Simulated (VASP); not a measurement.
# PPb16 in VASP: single point with PBE

Aim: the single point of PPb16 with PBE.

Program: VASP 6.6.1. These are calculated values, not measurements. Logs are shortened: lines on timing, memory, paths and dates and some standing lists are left out, and cuts for length are marked.

## 1. The cell of the first run

The cell holds a slab with vacuum, 17 atoms: a = 9.900 Å, b = 7.000 Å, c = 17.250 Å, α = 90.00°, β = 90.00°, γ = 90.00°.

## 2. Single point, PBE

The input, INCAR:

```
PREC = Accurate ; ENCUT = 400
EDIFF = 1E-6 ; ISMEAR = -1
SIGMA = 0.05 ; LREAL = False
LASPH = True ; NELM = 120
ALGO = Normal ; ISIF = 2
LWAVE = False ; LCHARG = True
GGA = PE ; LELF = True
LVHAR = True ; NBANDS = 128
GGA_COMPAT = False ; NELMDL = -8
```

The input, KPOINTS:

```
Automatic mesh
0
Gamma
  2 3 1
```

The input, POSCAR:

```
PPb16
1.0
    9.9000000000      0.0000000000      0.0000000000
    0.0000000000      7.0003570000      0.0000000000
    0.0000000000      0.0000000000     17.2502680000
Pb P
16 1
Direct
    0.2500000000      0.2499999643      0.0579701139
    0.7500000000      0.2499999643      0.0579701139
    0.2500000000      0.7500000357      0.0579701139
    0.7500000000      0.7500000357      0.0579701139
   -0.0073832323     -0.0068277946      0.1409160716
    0.5031081818     -0.0032626907      0.1498295563
   -0.0002420202      0.4972259272      0.1449034299
    0.4980725253      0.4981907351      0.1499032363
    0.2404577778      0.2374976019      0.2530227356
    0.7465264646      0.2560620837      0.2589373104
    0.2487300000      0.7552407684      0.2546663043
    0.7588526263      0.7450668587      0.2509277537
   -0.0045910101     -0.0030928423      0.3376127258
    0.4832883838      0.0390212956      0.3528568947
    0.0219571717      0.4855989487      0.3538343868
    0.4941356566      0.5377121481      0.3536025643
    0.2877574747      0.3281669778      0.4077380711
```

Potentials or basis: VASP PAW PBE potentials, release 64 (Pb_d, P).

Run with:

```
$ cat potpaw_PBE.64/Pb_d/POTCAR potpaw_PBE.64/P/POTCAR > POTCAR
$ mpirun -np 1 vasp_std > vasp.out
```

OUTCAR:

```text
PREC = Accurate
   ENCUT = 400
   EDIFF = 1E-6
   ISMEAR = -1
   LREAL = False
   LASPH = True
   NELM = 120
   ISIF = 2
   GGA = PE
   NELMDL = -8

 ion  position               nearest neighbor table
   1  0.250  0.250  0.058-   9 3.37   7 3.37   8 3.40   5 3.43   6 3.45   3 3.50   3 3.50
   2  0.750  0.250  0.058-   5 3.32   7 3.37   6 3.41   8 3.43  10 3.47   4 3.50   4 3.50
   3  0.250  0.750  0.058-   5 3.38  11 3.39   7 3.39   8 3.41   6 3.43   1 3.50   1 3.50
   4  0.750  0.750  0.058-   5 3.27  12 3.33   6 3.39   7 3.39   8 3.44   2 3.50   2 3.50
   5  0.993  0.993  0.141-   4 3.27   2 3.32   3 3.38  13 3.39   1 3.43  12 3.46   7 3.47   7 3.53
                             9 3.56  11 3.61  10 3.67
   6  0.503  0.997  0.150-   4 3.39   2 3.41   3 3.43   1 3.45   8 3.49   8 3.51  14 3.52  11 3.53
                            12 3.54  10 3.56   9 3.57
   7  1.000  0.497  0.145-   2 3.37   1 3.37   4 3.39   3 3.39  12 3.47   5 3.47   5 3.53   9 3.53
                            11 3.59  10 3.61  15 3.61
   8  0.498  0.498  0.150-   1 3.40   3 3.41   2 3.43   4 3.44   6 3.49   6 3.51  16 3.52  10 3.53
                            11 3.55  12 3.56   9 3.61
   9  0.240  0.237  0.253-  17 2.78  14 3.27  15 3.27  13 3.29   1 3.37  11 3.38   7 3.53   5 3.56
                             6 3.57   8 3.61  11 3.63  16 3.71
  10  0.747  0.256  0.259-  13 3.35  14 3.42  12 3.43   2 3.47   8 3.53   6 3.56  15 3.56  16 3.58
                            12 3.58   7 3.61   5 3.67
  11  0.249  0.755  0.255-  16 3.34  13 3.35   9 3.38   3 3.39  15 3.40  14 3.49   6 3.53   8 3.55
                             7 3.59   5 3.61   9 3.63
  12  0.759  0.745  0.251-  13 3.29   4 3.33  10 3.43   5 3.46   7 3.47  16 3.48   6 3.54   8 3.56
                            10 3.58  15 3.64  14 3.84
  13  0.995  0.997  0.338-  12 3.29   9 3.29  11 3.35  10 3.35   5 3.39  15 3.44  15 3.60
  14  0.483  0.039  0.353-  17 2.96   9 3.27  10 3.42  16 3.49  11 3.49  16 3.51   6 3.52  12 3.84

  15  0.022  0.486  0.354-  17 3.00   9 3.27  11 3.40  13 3.44  10 3.56  13 3.60   7 3.61  12 3.64

  16  0.494  0.538  0.354-  17 2.68  11 3.34  12 3.48  14 3.49  14 3.51   8 3.52  10 3.58   9 3.71

  17  0.288  0.328  0.408-  16 2.68   9 2.78  14 2.96  15 3.00

  LATTYP: Found a simple orthorhombic cell.
 ALAT       =     7.0003570000
 B/A-ratio  =     1.4142135894
 C/A-ratio  =     2.4641983259

  Lattice vectors:

 A1 = (   0.0000000000,  -7.0003570000,   0.0000000000)
 A2 = (   9.9000000000,   0.0000000000,   0.0000000000)
 A3 = (   0.0000000000,   0.0000000000,  17.2502680000)

Analysis of symmetry for initial positions (statically):
=====================================================================
 Subroutine PRICEL returns:
 Original cell was already a primitive cell.

 Routine SETGRP: Setting up the symmetry group for a
 simple orthorhombic supercell.

 Subroutine GETGRP returns: Found  1 space group operations
 (whereof  1 operations were pure point group operations)
 out of a pool of  8 trial point group operations.

The static configuration has the point symmetry C_1 .

Analysis of symmetry for dynamics (positions and initial velocities):
=====================================================================
 Subroutine PRICEL returns:
 Original cell was already a primitive cell.

 Routine SETGRP: Setting up the symmetry group for a
 simple orthorhombic supercell.

 Subroutine GETGRP returns: Found  1 space group operations
 (whereof  1 operations were pure point group operations)
 out of a pool of  8 trial point group operations.

The dynamic configuration has the point symmetry C_1 .

 Subroutine INISYM returns: Found  1 space group operations
 (whereof  1 operations are pure point group operations),
 and found     1 'primitive' translations

----------------------------------------------------------------------------------------

                                     Primitive cell

  volume of cell :    1195.5045

  direct lattice vectors                    reciprocal lattice vectors
     9.900000000  0.000000000  0.000000000     0.101010101  0.000000000  0.000000000
     0.000000000  7.000357000  0.000000000     0.000000000  0.142849858  0.000000000
     0.000000000  0.000000000 17.250268000     0.000000000  0.000000000  0.057970114

  length of vectors
     9.900000000  7.000357000 17.250268000     0.101010101  0.142849858  0.057970114

  position of ions in fractional coordinates (direct lattice)
     0.250000000  0.249999964  0.057970114
     0.750000000  0.249999964  0.057970114
     0.250000000  0.750000036  0.057970114
     0.750000000  0.750000036  0.057970114
     0.992616768  0.993172205  0.140916072
     0.503108182  0.996737309  0.149829556
[... 9 lines left out ...]
     0.494135657  0.537712148  0.353602564
     0.287757475  0.328166978  0.407738071

  ion indices of the primitive-cell ions
   primitive index   ion index
                 1           1
                 2           2
                 3           3
                 4           4
                 5           5
                 6           6
[... 9 lines left out ...]
                16          16
                17          17

----------------------------------------------------------------------------------------

 KPOINTS: Automatic mesh

Automatic generation of k-mesh.
 Grid dimensions read from file:
 generate k-points for:    2    3    1

 Generating k-lattice:

  Cartesian coordinates                     Fractional coordinates (reciprocal lattice)
     0.050505051  0.000000000  0.000000000     0.500000000  0.000000000  0.000000000
     0.000000000  0.047616619  0.000000000     0.000000000  0.333333333  0.000000000
     0.000000000  0.000000000  0.057970114     0.000000000  0.000000000  1.000000000

  Length of vectors
     0.050505051  0.047616619  0.057970114

  Shift w.r.t. Gamma in fractional coordinates (k-lattice)
     0.000000000  0.000000000  0.000000000

 Subroutine IBZKPT returns following result:
 ===========================================

 Found      4 irreducible k-points:

 Following reciprocal coordinates:
            Coordinates               Weight
  0.000000  0.000000  0.000000      1.000000
  0.500000  0.000000  0.000000      1.000000
  0.000000  0.333333  0.000000      2.000000
  0.500000  0.333333  0.000000      2.000000
   k-points           NKPTS =      4   k-points in BZ     NKDIM =      4   number of bands    NBANDS=    128
   number of dos      NEDOS =    301   number of ions     NIONS =     17
   total plane-waves  NPLWV = 403200
   dimension x,y,z NGX =    70 NGY =   48 NGZ =  120
   dimension x,y,z NGXF=   140 NGYF=   96 NGZF=  240
   ions per type =              16   1
   NGX,Y,Z   is equivalent  to a cutoff of  11.75, 11.40, 11.56 a.u.
   NGXF,Y,Z  is equivalent  to a cutoff of  23.51, 22.80, 23.13 a.u.
 SYSTEM =  unknown system
   PREC   = accura    normal or accurate (medium, high low for compatibility)
   ISTART =      0    job   : 0-new  1-cont  2-samecut
   ICHARG =      2    charge: 1-file 2-atom 10-const
   ISPIN  =      1    spin polarized calculation?
   LNONCOLLINEAR =      F non collinear calculations
   LSORBIT =      F    spin-orbit coupling
   LASPH  =      T    aspherical Exc in radial PAW
   ENCUT  =  400.0 eV  29.40 Ry    5.42 a.u.  16.14 11.42 28.13*2*pi/ulx,y,z
   NELM   =    120;   NELMIN=  2; NELMDL= -8     # of ELM steps
   EDIFF  = 0.1E-05   stopping-criterion for ELM
   LREAL  =      F    real-space projection
   EDIFFG = 0.1E-04   stopping-criterion for IOM
   NSW    =      0    number of steps for IOM
   IBRION =     -1    ionic relax: 0-MD 1-quasi-New 2-CG
   NFREE  =      0    steps in history (QN), initial steepest desc. (CG)
   ISIF   =      2    stress and relaxation
   ISYM   =      2    0-nonsym 1-usesym 2-fastsym
   POTIM  = 0.5000    time-step for ionic-motion
   TEBEG  =    0.0;   TEEND  =   0.0 temperature during run
   PSTRESS=    0.0 pullay stress
   NELECT =     229.0000    total number of electrons
   NUPDOWN=      -1.0000    fix difference up-down
   EMIN   =  10.00;   EMAX   =-10.00  energy-range for DOS
   EFERMI =   0.00;   METHOD = LEGACY
   ISMEAR =    -1;   SIGMA  =   0.05  broadening in eV -4-tet -1-fermi 0-gaus
   EFERMI_NEDOS =   21; number of points for ismear=-14 and -15
   IALGO  =     38    algorithm
   IMIX   =      4    mixing-type and parameters
     AMIX     =   0.40;   BMIX     =  1.00
     AMIX_MAG =   1.60;   BMIX_MAG =  1.00
  volume/ion in A,a.u.               =      70.32       474.57
  Fermi-wavevector in a.u.,A,eV,Ry     =   0.943705  1.783344 12.117064  0.890579
  Thomas-Fermi vector in A             =   2.071438
   LORBIT       =      0    0 simple, 1 ext, 2 COOP (PROOUT), +10 PAW based schemes
   GGA     = PE    functional components
   LHFCALC =     F    Hartree Fock is set to
   AEXX    =    0.0000 exact exchange contribution
   IVDW    =     0    specifies the selected vdW correction
   LEPSILON=     F    determine dielectric tensor
   LRPA    =     F    only Hartree local field effects (RPA)
 non-spin polarized calculation
  energy-cutoff  :      400.00
  volume of cell :     1195.50
 maximum number of plane-waves:     21788
 NGX is ok and might be reduce to    70
   NGX = 33   NGY = 23   NGZ = 57

 number of electron     229.0000025 magnetization

 Free energy of the ion-electron system (eV)
  ---------------------------------------------------
  ext. energy  EPLUGINS =         0.00000000
  ---------------------------------------------------
  free energy    TOTEN  =       -59.04786935 eV

  energy without entropy =      -58.98679887  energy(sigma->0) =      -59.01733411

 E-fermi :   0.7908     XC(G=0):  -5.1737

 val. band max:        0.7145491310   @ k =   0.5000   0.3333   0.0000
 cond. band min:       0.8247163223   @ k =   0.0000   0.0000   0.0000
 fundamental gap:      0.1101671913
 Fermi energy:         0.7908430431

 k-point     1 :       0.0000    0.0000    0.0000
  band No.  band energies     occupation
      1     -16.3702      2.00000
      2     -16.3538      2.00000
      3     -16.3286      2.00000
      4     -16.3171      2.00000
      5     -16.3076      2.00000
      6     -16.3028      2.00000
[... 505 lines left out ...]
    125       2.8077      0.00000
    126       2.9746      0.00000
 [bands above 126 left out]

------------------------ aborting loop because EDIFF is reached ----------------------------------------

  FORCE on cell =-STRESS in cart. coord.  units (eV):
  Direction    XX          YY          ZZ          XY          YZ          ZX
  --------------------------------------------------------------------------------------
  -------------------------------------------------------------------------------------
  Total        3.9270496      1.6675295     -0.4679838      0.3863561     -0.4936639      0.5259400
  in kB        5.2629075      2.2347702     -0.6271771      0.5177823     -0.6615927      0.7048482
  external PRESSURE =       2.2901669 kB  Pullay stress =       0.0000000 kB

 VOLUME and BASIS-vectors are now :
 -----------------------------------------------------------------------------
  energy-cutoff  :      400.00
  volume of cell :     1195.50
      direct lattice vectors                 reciprocal lattice vectors
     9.900000000  0.000000000  0.000000000     0.101010101  0.000000000  0.000000000
     0.000000000  7.000357000  0.000000000     0.000000000  0.142849858  0.000000000
     0.000000000  0.000000000 17.250268000     0.000000000  0.000000000  0.057970114

 POSITION                                       TOTAL-FORCE (eV/Angst)
 -----------------------------------------------------------------------------------
      2.47500      1.75009      1.00000         0.053971      0.025095     -0.072712
      7.42500      1.75009      1.00000        -0.158036      0.026148      0.059331
      2.47500      5.25027      1.00000         0.040456      0.031066      0.229544
      7.42500      5.25027      1.00000        -0.000938     -0.034306     -0.177743
      9.82691      6.95256      2.43084        -0.013037      0.003325     -0.011806
      4.98077      6.97752      2.58460         0.000715      0.009527      0.035164
[... 9 lines left out ...]
      4.89194      3.76418      6.09974        -0.001465      0.054266     -0.022860
      2.84880      2.29729      7.03359         0.116622     -0.151651     -0.030495
 -----------------------------------------------------------------------------------
    total drift:                               -0.000097     -0.003883     -0.000209

  FREE ENERGIE OF THE ION-ELECTRON SYSTEM (eV)
  ---------------------------------------------------
  free  energy   TOTEN  =       -59.0478693511 eV

  energy  without entropy=      -58.9867988706  energy(sigma->0) =      -59.01733411
```

Run time: 24 min. Hardware: 1 thread of Intel Xeon 8259CL, shared host; peak memory 0.92 GiB.

What came out:

| Item | Value |
| --- | --- |
| Free energy | -59.0479 eV |
| Largest force | 0.235 eV/Å |
| Band gap on the k mesh | zero (an odd number of electrons rules out a gap without spin polarisation) |

Forces in eV/Å, atoms in the order of the input:
```
Pb   0.054  0.025 -0.073
Pb  -0.158  0.026  0.059
Pb   0.040  0.031  0.230
Pb  -0.001 -0.034 -0.178
Pb  -0.013  0.003 -0.012
Pb   0.001  0.010  0.035
Pb  -0.022  0.007 -0.020
Pb   0.017  0.010  0.006
Pb  -0.027  0.004 -0.060
Pb  -0.010 -0.005  0.033
Pb  -0.003  0.012 -0.044
Pb   0.025 -0.006  0.019
Pb   0.020 -0.010 -0.001
Pb  -0.085  0.081  0.079
Pb   0.046 -0.056 -0.021
Pb  -0.001  0.054 -0.023
P    0.117 -0.152 -0.030
```

Caveat: there is no dipole correction, which matters where the two faces differ; spin-orbit coupling is left out, which moves the levels of the heavy elements.

The gap in the log of VASP goes by the Fermi energy; the results here count the filled bands.